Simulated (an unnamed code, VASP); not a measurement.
## One calculation of KGaH6, two programs

INCAR

```
ALGO = Fast
EDIFF = 1E-7
EDIFFG = -0.01
ENCUT = 600
GGA = PE
IBRION = 2
ISIF = 3
ISMEAR = 0
LASPH = T
LCHARG = F
LREAL = F
LWAVE = F
NELM = 60
NSW = 100
PREC = Accurate
SIGMA = 0.1
```

KPOINTS

```
k-points
0
Gamma
  8 8 8
```

The input POSCAR:

```
KGaH6
1.0
    5.0032049529      0.0000000000      0.0000000000
    0.0000000000      5.0032049529      0.0000000000
    0.0000000000      0.0000000000      5.0032049529
K Ga H
1 1 6
Direct
    0.0000000000      0.0000000000      0.0000000000
    0.5000000000      0.5000000000      0.5000000000
    0.0000000000      0.5000000000      0.9218911056
    0.5000000000      0.0781088944      0.0000000000
    0.9218911056      0.0000000000      0.5000000000
    0.0000000000      0.5000000000      0.0781088944
    0.5000000000      0.9218911056      0.0000000000
    0.0781088944      0.0000000000      0.5000000000
```

Input for the unnamed code:

```yaml
crystal:
  lattice:
    - [5.0032049529, 0.0, 0.0]
    - [0.0, 5.0032049529, 0.0]
    - [0.0, 0.0, 5.0032049529]
  atoms:
    - { symbol: K, position: [0.0, 0.0, 0.0] }
    - { symbol: Ga, position: [0.5, 0.5, 0.5] }
    - { symbol: H, position: [0.0, 0.5, 0.9218911056] }
    - { symbol: H, position: [0.5, 0.0781088944, 0.0] }
    - { symbol: H, position: [0.9218911056, 0.0, 0.5] }
    - { symbol: H, position: [0.0, 0.5, 0.0781088944] }
    - { symbol: H, position: [0.5, 0.9218911056, 0.0] }
    - { symbol: H, position: [0.0781088944, 0.0, 0.5] }
basis:
  ecutwfc: 420
kpoints:
  mp_grid: { grid: [8, 8, 8] }
hamiltonian:
  xc: pbe
scf:
  occupations: { method: gaussian, width: 0.1 }
output:
  forces: true
  stress: true
  eigenvalues: true
relax:
  adjacent_minimum: "off"
  f_tol: 0.01
  max_steps: 80
  cell: { stress_tol: 0.05 }
```

Change from the starting cell: species swapped into the Nb6PdRh type (Pm-3, No. 200).

Alike in both runs: task relaxation of cell and atoms; functional PBE; k mesh 8 × 8 × 8; occupations gaussian, width 0.1 eV; no spin polarisation.

|  | VASP | unnamed code |
| --- | --- | --- |
| version | VASP 6.6.1 | unnamed code |
| potentials or method | VASP PAW PBE potentials, release 64 (K_sv, Ga_d, H) | scalar-relativistic, plane waves, PAW |
| plane-wave cutoff (eV) | 600 | 420 |
| valence electrons in the cell | 28 | 28 |

|  | VASP | unnamed code | unnamed code less VASP |
| --- | --- | --- | --- |
| gap on the k mesh at the Fermi level, each at its own relaxed structure (eV) | none | none | - |
| relaxed volume (Å³/atom) | 16.24 | 16.19 | -0.043 |
| relaxed cell length with the largest relative difference (Å) | 5.064 | 5.060 | -0.0045 |

A gap of «none» marks a metal or a gap that the smearing closes.

How long it took:

|  | unnamed code | VASP |
| --- | --- | --- |
| wall time | 28 s | not given |
| run on | 1 thread | 1 core |
| processor | Arm Neoverse V2 | Intel Xeon 6975P-C (Granite Rapids) |
| launch command | `dft run input.yaml --threads 1 --pin off --max-ram 2048MiB --backend cpu --events-out ev --progress --plain --runs-dir out` | `mpirun -np 1 vasp_std > vasp.out` |

Each run was timed once on a host shared with other jobs, which can slow it. The unnamed code's time covers its whole relaxation, of 4 steps. The unnamed code was a development build.
